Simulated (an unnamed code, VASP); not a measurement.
**Cross-check of GaP between VASP and the unnamed code**

Wanted: the spread between two codes on one cell, functional and k mesh. The cell is generated by rule, not measured, and may not be a known phase. Of the first pair: The structure shown is the start of the unnamed-code relaxation below; VASP solves that cell, so the two are compared at the walk's first step.

Calculated with the unnamed code; plane waves, with VASP 6.6.1 beside it; r2SCAN.

### 1. The structure

The structure is trigonal, space group R3m (No. 160). Conventional cell: a = 4.052 Å, b = 4.052 Å, c = 9.276 Å, α = 90.00°, β = 90.00°, γ = 120.00°. Ga has 4 P at 2.32 to 2.46 Å nearest. Nearest to P lie 4 Ga at 2.32 to 2.46 Å. Farther neighbours are not listed.

### 2. The unnamed code: relaxation, r2SCAN

The unnamed code runs on its default PAW (the set named soft_2) files.

The two programs are compared at the cell with which this relaxation starts, whose forces are those of its first step.

The input, input.yaml:

```yaml
crystal:
  lattice:
    - [4.052, 0.0, 0.0]
    - [-2.026, 3.5091349361, 0.0]
    - [0.0, 0.0, 9.2763872081]
  atoms:
    - { symbol: Ga, position: [0.0, 0.0, 0.0] }
    - { symbol: P, position: [0.0, 0.0, 0.25] }
    - { symbol: Ga, position: [0.3333333333, 0.6666666667, 0.3333333333] }
    - { symbol: P, position: [0.3333333333, 0.6666666667, 0.5833333333] }
    - { symbol: Ga, position: [0.6666666667, 0.3333333333, 0.6666666667] }
    - { symbol: P, position: [0.6666666667, 0.3333333333, 0.9166666667] }
kpoints:
  mp_grid: { grid: [6, 6, 4] }
scf:
  occupations: { method: fixed }
  max_iter: 120
hamiltonian:
  xc: r2scan
output: {}
relax:
  f_tol: 0.01
  max_steps: 40
  cell: { fix: [a, b, angles] }
```

The run is started by

```bash
$ dft run input.yaml --threads 4 --pin off --max-ram 10240MiB --backend cpu --events-out ev --progress --plain --runs-dir out
```

Numbers of over 12 decimals in the logs are rounded to 6 here.

What it wrote:

```text
Engine: dft, x86_64-unknown-linux-gnu
Pseudopotentials: kind: paw
Pseudopotential: Ga, paw, valence charge 13, recommended cutoff 500 eV (meta_gga), Ga.paw
Pseudopotential: P, paw, valence charge 5, recommended cutoff 500 eV (meta_gga), P.paw
Functional definition: r2SCAN
  parameter k0 = 0.174
  parameter k1 = 0.065
  parameter a1 = 4.9479
  exchange = r2scan_x(k0 = k0, k1 = k1, a1 = a1)
  correlation = r2scan_c
Crystal: 6 atoms, lattice volume = 131.901 Å³
Basis set: ecut = 500 eV, 3363 PW (Γ), exchange–correlation on 120×120×288 points (64 copies of the dense FFT grid, shifted against one another)
Bands: 33, of which v1, the nominal top of the filled ones, is band 27 counted from 1 (26 counted from 0)
Symmetry: 18 space group operations
Space group: R3m (ITA 160), of the structure as read, at distance tolerance 5.1e-5 Å
k-points: 24 of 144 (time reversal used)
Non-local potential: Ga, projectors of the file, l = 0: 2, l = 1: 2, l = 2: 3, l = 3: 1
Non-local potential: P, projectors of the file, l = 0: 2, l = 1: 2, l = 2: 2
PAW form: soft (Blöchl's): semilocal exchange-correlation on the pseudo side does not see the compensation charge
PAW frozen core: Ga, regenerated for the run's functional (the file was generated under x = pbe(κ = 0.804, μ = 0.219515), c = pbe(β = 0.066725))
PAW frozen core: P, regenerated for the run's functional (the file was generated under x = pbe(κ = 0.804, μ = 0.219515), c = pbe(β = 0.066725))
PAW one-centre angular grid: Ga, 590 points (default); XC on 160 Gauss nodes
PAW one-centre angular grid: P, 302 points (default); XC on 160 Gauss nodes
Initial density: superposition of atomic densities (neutral atoms: chi_scale 0, normalization atom), corrected by the library's trained network
Initial wavefunctions: pseudopotential atomic-orbital guess
Functional: x = r2scan, c = r2scan; τ floored in thin density (d = 2e-4 eV/Å³)
SCF iter   1: F=—  HF=-13651.022080 eV  |F-HF|=—  |Δ(HF+E_count)|=         —  Δρ=8.51e-3  dr2=5.38e-2  dr2_τ=1.66e-2  ethr=1.77e-3  ⟨swp⟩=5.3  Hψ=2966  notcnv=0  defer=69
preconditioner: auto → Resta (q_TF=auto, 2.351 Å⁻¹)  ε∞=3.7  [insulator: Δε(μ)=1.137 eV  Ē_g=14.413 eV  n_scr=36 (ndim 8)  ℏωp=23.8 eV  f_vac=0.023  ε∞_Penn≈3.7]
SCF iter   2: F=—  HF=-13651.037932 eV  |F-HF|=—  |Δ(HF+E_count)|=   1.59e-2  Δρ=2.18e-3  dr2=4.42e-3  dr2_τ=2.44e-4  ethr=9.96e-5  ⟨swp⟩=2.8  Hψ=1728  notcnv=0  defer=86
SCF iter   3: F=—  HF=-13651.036592 eV  |F-HF|=—  |Δ(HF+E_count)|=   1.34e-3  Δρ=1.95e-3  dr2=2.41e-3  dr2_τ=2.78e-5  ethr=8.18e-6  ⟨swp⟩=2.1  Hψ=1459  notcnv=0  defer=66
automatic band count: iteration 3 solves 32 bands in place of 33: the levels show a gap, and the empty bands left out lie too high to hold charge; the band table lists the bands solved (type scf.n_extra_bands for more)
SCF iter   4: F=—  HF=-13651.036841 eV  |F-HF|=—  |Δ(HF+E_count)|=   2.49e-4  Δρ=2.95e-4  dr2=1.01e-4  dr2_τ=2.20e-6  ethr=4.47e-6  ⟨swp⟩=2.0  Hψ=808  notcnv=0  defer=66
SCF iter   5: F=—  HF=-13651.036869 eV  |F-HF|=—  |Δ(HF+E_count)|=   2.75e-5  Δρ=6.62e-5  dr2=7.21e-6  dr2_τ=3.37e-7  ethr=1.88e-7  ⟨swp⟩=2.0  Hψ=1021  notcnv=0  defer=59
SCF iter   6: F=—  HF=-13651.036871 eV  |F-HF|=—  |Δ(HF+E_count)|=   2.59e-6  Δρ=9.00e-6  dr2=1.90e-7  dr2_τ=1.12e-8  ethr=1.34e-8  ⟨swp⟩=2.5  Hψ=1240  notcnv=0  defer=54
SCF iter   7: F=-13651.036872 eV  HF=-13651.036872 eV  |F-HF|=2.93e-9  |Δ(HF+E_count)|=   5.47e-8  Δρ=2.46e-6  dr2=8.37e-9  dr2_τ=9.22e-11  ethr=1.85e-10  ⟨swp⟩=4.9  Hψ=2880  notcnv=0
SCF 1 converged in 7 iterations: F = -13651.036872 eV  dr2 = 8.37e-9
  greatest PAW one-centre occupation: 0.994 electrons in one spin orbital (limit 2), on the Ga atom at site 4 (counted from 0), in its partial waves of l = 2
relax step   1: F+E_penalty+E_count = -13651.03687151 eV  Δ(F+E_penalty+E_count) = +0.000e0 eV  max|allowed force component| = 4.934e-1 eV/Å  Δτ_max = 0.0000 Å  P = -5.447 GPa  Ω = 131.901 Å³  fix = [a, b, alpha, beta, gamma]  reactions: a -8.945, b -8.945 GPa  (7 SCF iters, dr2 threshold 1.00e-7 eV, accepted)
[...]
relax step   2: F+E_penalty+E_count = -13651.06592162 eV  Δ(F+E_penalty+E_count) = -2.905e-2 eV  max|allowed force component| = 1.204e-1 eV/Å  Δτ_max = 0.0228 Å  P = -5.112 GPa  Ω = 130.631 Å³  energy of the carried Pulay correction = +3.132e-4 eV  fix = [a, b, alpha, beta, gamma]  reactions: a -8.490, b -8.490 GPa  (6 SCF iters, dr2 threshold 6.00e-7 eV, accepted)
[...]
relax step   3: F+E_penalty+E_count = -13651.07135234 eV  Δ(F+E_penalty+E_count) = -5.431e-3 eV  max|allowed force component| = 2.533e-3 eV/Å  Δτ_max = 0.0017 Å  P = -5.717 GPa  Ω = 131.664 Å³  energy of the carried Pulay correction = +5.823e-5 eV  fix = [a, b, alpha, beta, gamma]  reactions: a -8.552, b -8.552 GPa  (6 SCF iters, dr2 threshold 6.00e-7 eV, accepted)
[...]
relax step   4: F+E_penalty+E_count = -13651.07128342 eV  Δ(F+E_penalty+E_count) = +6.892e-5 eV  max|allowed force component| = 2.519e-3 eV/Å  Δτ_max = 0.0000 Å  P = -5.717 GPa  Ω = 131.664 Å³  fix = [a, b, alpha, beta, gamma]  reactions: a -8.552, b -8.552 GPa  stress off target by 4.69e-2 GPa on what of the cell is left free  SCF on the basis re-selected at this cell (its energy is not comparable with the rows above)  (5 SCF iters)
basis re-selected at this cell: Δ(F+E_penalty+E_count) = +6.892e-5 eV, ΔP = -0.000 GPa vs the last step (what re-selecting the basis moved, of the pressure what is left beyond the Pulay correction that the steps carried, after the strain that the cell walked since its last selection, with what the two solves' SCF thresholds leave and, on support functions, any second-order correction that the steps lacked; it is no m [...]
SCF converged after 5 iterations
Free energy (F): -13651.071283 eV
Harris-Foulkes:  -13651.071283 eV  (|F-HF|=1.82e-12)
Internal energy: -13651.071283 eV  (E = F + TS)
E sigma→0 (E₀):  -13651.071283 eV
Fermi energy:    6.138291 eV
--- Per-component energies (eV) ---
  E_band       = -246.360135
  E_kinetic    = 549.037331
  E_local      = -6769.996131  (includes V_loc(G=0)·N_el)
  E_nonlocal   = 1381.486761
  E_hartree    = 3123.242106
  E_xc         = -358.944066
  E_vxc        = -368.897466  (∫ρ·V_xc dr)
  E_paw        = -7741.113681  (= ΣΔE_a)
  E_vpaw       = -1302.335715  (= ΣTr[D̂ρ^β])
  E_aug_tail   = -0.000121  (compensation charges beyond the density's cutoff)
  E_vtau       = 17.860848  (kinetic-family band-sum trace: ∫τ·v_τ [+ j·A + Jᵃ·Aᵃ] dr)
  E_ewald      = -3832.551746
  E_core_change = -2.231736  (= ΣΔE_core)
  E_smearing   = -0.000000  (= −TS)
  E_closure    = 0.000000  (closes the sum)
  Σ components = -13651.071283   (vs F -13651.071283, Δ=0.00e0)
--- Forces (eV/Å), atoms counted from 1 ---
  atom   1  Ga     0.00000000    -0.00000000    -0.00251833
  atom   2  P      0.00000000     0.00000000     0.00251872
  atom   3  Ga     0.00000000    -0.00000000    -0.00251833
  atom   4  P     -0.00000000     0.00000000     0.00251872
  atom   5  Ga     0.00000000    -0.00000000    -0.00251833
  atom   6  P     -0.00000000     0.00000000     0.00251872
  max |Σ_I F_I| component: 1.17e-6 eV/Å
--- Stress (GPa, compression-positive) ---
       -8.551986      -0.000000      -0.000000
        0.000000      -8.551986       0.000000
       -0.000000       0.000000      -0.046919
  P = ⅓ Tr σ = -5.7170 GPa (-57.170 kbar)
--- Relaxed structure (3 steps of the walk, 3 accepted, 1 SCFs on fresh bases) ---
  F+E_penalty+E_count = -13651.07128342 eV   max|allowed force component| = 2.519e-3 eV/Å   (the final SCF, on the basis selected at the relaxed cell)
  cell:  # Å, volume = 131.6639 Å³
    - [4.052000, 0, 0]
    - [-2.026000, 3.509135, 0]
    - [0, 0, 9.259707]
  atoms:
    - { symbol: Ga, position: [-5.763705285184751e-19, -2.582246454982138e-19, -0.00263955] }
    - { symbol: P, position: [5.763705285184749e-19, 2.5822464549821365e-19, 0.252640] }
    - { symbol: Ga, position: [0.333333, 0.666667, 0.330694] }
    - { symbol: P, position: [0.333333, 0.666667, 0.585973] }
    - { symbol: Ga, position: [0.666667, 0.333333, 0.664027] }
    - { symbol: P, position: [0.666667, 0.333333, 0.919306] }
```

Wall time 12 s (4 threads of Intel Xeon Platinum 8488C (Sapphire Rapids), shared host); peak memory 0.73 GiB.

Reading the cycles: dr2 is the Hartree energy of the density residual (eV), the measure of convergence; HF is the Harris–Foulkes estimate of the energy, which meets the free energy F at convergence.

### 3. VASP: single point, r2SCAN, start cell, pair 1

The same cell, functional and mesh now go to VASP, with its own data sets.

Lines of VASP's logs that name or quote its potential files are left out.

The input, INCAR:

```
SYSTEM = GaP
PREC = Accurate
ENCUT = 440
EDIFF = 1E-06
NELM = 120
ISMEAR = 0
SIGMA = 0.01
LREAL = .FALSE.
ALGO = Normal
METAGGA = R2SCAN
LASPH = .TRUE.
NBANDS = 33
LORBIT = 11
LWAVE = .FALSE.
LCHARG = .FALSE.
ISIF = 2
GGA_COMPAT = .FALSE.
EFERMI = MIDGAP
LMIXTAU = .TRUE.
KPAR = 2
```

The input, POSCAR:

```
GaP
1.0
    4.0520000000      0.0000000000      0.0000000000
   -2.0260000000      3.5091350000      0.0000000000
    0.0000000000      0.0000000000      9.2763870000
Ga P
3 3
Direct
    0.0000000000      0.0000000000      0.0000000000
    0.3333333333      0.6666666667      0.3333333333
    0.6666666667      0.3333333333      0.6666666667
    0.0000000000      0.0000000000      0.2500000270
    0.3333333333      0.6666666667      0.5833333603
    0.6666666667      0.3333333333      0.9166666936
```

The input, KPOINTS:

```
Automatic mesh
0
Gamma
6 6 4
0 0 0
```

Potentials, in the order of the species: Ga_d and P (PBE family, release 64).

The run is started by

```bash
$ mpirun -np 2 vasp_std
```

What it wrote:

```text
[banner, memory and clock lines left out]
running    2 mpi-ranks, on    1 nodes
 distrk:  each k-point on    1 cores,    2 groups
 distr:  one band on    1 cores,    1 groups

 POSCAR found type information on POSCAR GaP
 POSCAR found :  2 types and       6 ions
|                                                                             |
|               ----> ADVICE to this user running VASP <----                  |
|                                                                             |
|     You enforced a specific xc type in the INCAR file but a different       |
|     [... a line on the potential file left out ...]
|     I HOPE YOU KNOW WHAT YOU ARE DOING!                                     |
|                                                                             |

 LDA part: xc-table for (None), standard interpolation
 POSCAR, INCAR and KPOINTS ok, starting setup
 FFT: planning ... GRIDC
 FFT: planning ... GRID_SOFT
 FFT: planning ... GRID
 WAVECAR not read
 entering main loop
       N       E                     dE             d eps       ncg     rms          rms(c)
DAV:   1     0.354403128718E+03    0.35440E+03   -0.24223E+04  1632   0.219E+03
DAV:   2    -0.153631560337E+02   -0.36977E+03   -0.36117E+03  1696   0.506E+02
DAV:   3    -0.684347832360E+02   -0.53072E+02   -0.51740E+02  1860   0.150E+02
DAV:   4    -0.708429160795E+02   -0.24081E+01   -0.24009E+01  2041   0.333E+01
DAV:   5    -0.708939758455E+02   -0.51060E-01   -0.51010E-01  2079   0.461E+00    0.780E+00
DAV:   6    -0.677069671953E+02    0.31870E+01   -0.20923E+00  2214   0.187E+01    0.498E+00
DAV:   7    -0.625998924755E+02    0.51071E+01   -0.10180E+00  1647   0.596E+00    0.211E+00
DAV:   8    -0.640368356195E+02   -0.14369E+01   -0.12758E+00  1643   0.590E+00    0.705E-01
DAV:   9    -0.639674178544E+02    0.69418E-01   -0.16455E-01  1765   0.308E+00    0.548E-01
DAV:  10    -0.639200566329E+02    0.47361E-01   -0.75730E-02  1676   0.196E+00    0.396E-01
DAV:  11    -0.639670554603E+02   -0.46999E-01   -0.71040E-02  1637   0.186E+00    0.805E-02
DAV:  12    -0.639680320419E+02   -0.97658E-03   -0.69051E-03  1918   0.707E-01    0.125E-01
DAV:  13    -0.639676135142E+02    0.41853E-03   -0.21731E-04  2052   0.967E-02    0.136E-01
DAV:  14    -0.639647269542E+02    0.28866E-02   -0.67956E-04  1746   0.201E-01    0.104E-01
DAV:  15    -0.639684489717E+02   -0.37220E-02   -0.13249E-03  1632   0.259E-01    0.120E-01
DAV:  16    -0.639697836716E+02   -0.13347E-02   -0.85090E-04  1669   0.200E-01    0.632E-02
DAV:  17    -0.639698425342E+02   -0.58863E-04   -0.69878E-05  2260   0.590E-02    0.465E-02
DAV:  18    -0.639698452957E+02   -0.27615E-05   -0.10815E-06  1290   0.755E-03    0.476E-02
DAV:  19    -0.639698437267E+02    0.15690E-05   -0.13345E-05  1773   0.240E-02    0.362E-02
DAV:  20    -0.639698448919E+02   -0.11653E-05   -0.17096E-06  1389   0.114E-02    0.241E-02
DAV:  21    -0.639698503459E+02   -0.54540E-05   -0.18178E-06  1278   0.104E-02    0.654E-03
DAV:  22    -0.639698531861E+02   -0.28402E-05   -0.11521E-06  1089   0.613E-03    0.112E-03
DAV:  23    -0.639698533580E+02   -0.17189E-06   -0.25620E-07   866   0.342E-03
   1 F= -.63969853E+02 E0= -.63969853E+02  d E =0.000000E+00
```

(Part 1 of 2 ends here.)

[Lines on the potential files, build, host, timing and source positions are cut from VASP's logs without a mark.]

[Logs are printed without paths, hosts, clocks, repeated set-up lines and the standing remarks that a program may print on its own settings, such as how far it seeks lower states.]

[Hosts, paths, dates, database ids (printed as entryN), source tags and the programs' standing remarks are cut or masked in the printed files.]

[VASP runs that did not converge can be left out without a line of their own.]
